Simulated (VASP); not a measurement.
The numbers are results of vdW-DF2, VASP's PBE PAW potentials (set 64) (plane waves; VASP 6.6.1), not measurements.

VASP input:

POSCAR:
```
ZrN
1
    0.0000000000     2.3426587566     2.3426587566
    2.3426587566     0.0000000000     2.3426587566
    2.3426587566     2.3426587566     0.0000000000
Zr N
1 1
Direct
  0.0000000000   0.0000000000   0.0000000000
  0.5000000000   0.5000000000   0.5000000000
```

KPOINTS:
```
Automatic mesh
0
Gamma
15 15 15
0 0 0
```

**INCAR**
```
! general
SYSTEM   = ZrN
PREC     = Accurate
ENCUT    = 520
LREAL    = .FALSE.
LASPH    = .TRUE.

! electronic loop
EDIFF    = 1E-7
NELM     = 100
ALGO     = Normal
LMAXMIX  = 4

! smearing
ISMEAR   = -5

! functional
GGA      = ML
LUSE_VDW = .TRUE.
AGGAC    = 0.0
ZAB_VDW  = -1.8867

! ions
ISIF     = 2

! output
LWAVE    = .FALSE.
LCHARG   = .TRUE.
LORBIT   = 11
NEDOS    = 601
```

POTCAR, in this order: Zr_sv N (PBE.64 set). Program: vasp_std.

Output

File OSZICAR:
```
       N       E                     dE             d eps       ncg     rms          rms(c)
DAV:   1     0.138473182142E+03    0.13847E+03   -0.95968E+03  2880   0.141E+03
DAV:   2    -0.123477701630E+02   -0.15082E+03   -0.14318E+03  3380   0.369E+02
DAV:   3    -0.196255512105E+02   -0.72778E+01   -0.71968E+01  3928   0.785E+01
DAV:   4    -0.199427763238E+02   -0.31723E+00   -0.31654E+00  3928   0.147E+01
DAV:   5    -0.199480022055E+02   -0.52259E-02   -0.52103E-02  3828   0.183E+00    0.194E+01
DAV:   6    -0.154301830382E+02    0.45178E+01   -0.26552E+01  3600   0.383E+01    0.766E+00
DAV:   7    -0.153031983453E+02    0.12698E+00   -0.20032E+00  3680   0.110E+01    0.546E+00
DAV:   8    -0.153003117294E+02    0.28866E-02   -0.31365E-01  3420   0.496E+00    0.123E+00
DAV:   9    -0.152900995428E+02    0.10212E-01   -0.83121E-02  3780   0.183E+00    0.436E-01
DAV:  10    -0.152903334145E+02   -0.23387E-03   -0.73377E-03  3344   0.900E-01    0.308E-01
DAV:  11    -0.152903039906E+02    0.29424E-04   -0.63077E-04  3296   0.302E-01    0.277E-02
DAV:  12    -0.152903061063E+02   -0.21157E-05   -0.30252E-05  4000   0.552E-02    0.914E-03
DAV:  13    -0.152903093078E+02   -0.32015E-05   -0.73021E-06  3356   0.290E-02    0.287E-03
DAV:  14    -0.152903101988E+02   -0.89099E-06   -0.11731E-06  4248   0.852E-03    0.876E-04
DAV:  15    -0.152903101052E+02    0.93612E-07   -0.22314E-07  3068   0.460E-03
   1 F= -.15290310E+02 E0= -.15290310E+02  d E =0.000000E+00
```

File OUTCAR:
```
------------------------ aborting loop because EDIFF is reached ----------------------------------------
  FORCE on cell =-STRESS in cart. coord.  units (eV):
  Direction    XX          YY          ZZ          XY          YZ          ZX
  --------------------------------------------------------------------------------------
  Total       -0.0019453     -0.0019453     -0.0019453      0.0000000      0.0000000      0.0000000
  in kB       -0.1212088     -0.1212088     -0.1212088      0.0000000      0.0000000      0.0000000
  external PRESSURE =      -0.1212088 kB  Pullay stress =       0.0000000 kB
  volume of cell :       25.71
      direct lattice vectors                 reciprocal lattice vectors
     0.000000000  2.342658757  2.342658757    -0.213432707  0.213432707  0.213432707
     2.342658757  0.000000000  2.342658757     0.213432707 -0.213432707  0.213432707
     2.342658757  2.342658757  0.000000000     0.213432707  0.213432707 -0.213432707
  FREE ENERGIE OF THE ION-ELECTRON SYSTEM (eV)
  ---------------------------------------------------
  free  energy   TOTEN  =       -15.2903101052 eV

  energy  without entropy=      -15.2903101052  energy(sigma->0) =      -15.29031011

 total charge

# of ion       s       p       d       tot
------------------------------------------
    1        2.146   6.012   1.609   9.768
    2        1.247   2.493   0.000   3.739
--------------------------------------------------
tot          3.393   8.504   1.609  13.507
```
(Selected blocks of OUTCAR.)

For a metal the tetrahedron method with Blöchl corrections gives inexact stress and forces.

The compound is ZrN in the rock salt structure. It was relaxed first, which changed the volume by +7 %. The electron count is odd and the run is not spin-polarised, which forces a metal.
